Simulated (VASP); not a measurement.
```yaml
crystal:
  lattice:
    - [-2.04055, 2.90610, 3.43041]
    - [2.04055, -2.90610, 3.43041]
    - [2.04055, 2.90610, -3.43041]
  atoms:
    - { symbol: Rb, position: [0.25479, 0.25479, 0.00000] }
    - { symbol: Rb, position: [0.74521, 0.74521, 0.00000] }
    - { symbol: O, position: [0.62763, 0.00000, 0.62763] }
    - { symbol: O, position: [0.37237, 0.00000, 0.37237] }
```

Calculation: LDA (Ceperley-Alder, Perdew-Zunger), VASP's LDA PAW potentials (set 64) (plane waves; VASP 6.6.1). Settings: 650 eV cut-off, 6×6×6 Γ-centred mesh, Gaussian smearing of 0.050 eV, potentials Rb_sv O.

Task: Give the elastic stiffness tensor with the ions relaxed (GPa, in the frame of the cell).

Result: 
|  | xx | yy | zz | yz | xz | xy |
|---|---|---|---|---|---|---|
| xx | 49.1 | 26.2 | 21.5 | 0.0 | 0.0 | 0.0 |
| yy | 26.2 | 66.8 | 30.5 | 0.0 | 0.0 | 0.0 |
| zz | 21.5 | 30.5 | 64.8 | 0.0 | 0.0 | 0.0 |
| yz | 0.0 | 0.0 | 0.0 | 9.8 | 0.0 | 0.0 |
| xz | 0.0 | 0.0 | 0.0 | 0.0 | 6.4 | 0.0 |
| xy | 0.0 | 0.0 | 0.0 | 0.0 | 0.0 | 10.8 |

Task: Predict the Hill bulk modulus, Hill shear modulus, Young's modulus, Poisson's ratio.

Result: 
```
Quantity              Result
------------------  --------
Hill bulk modulus   368 kbar
Hill shear modulus  11.4 GPa
Young's modulus     31.0 GPa
Poisson's ratio        0.359
```

The structure comes from a computed database's Rb2O2 entry (Immm); how it stands against other phases isn't given here. It was relaxed first, which changed the volume by -8 %.
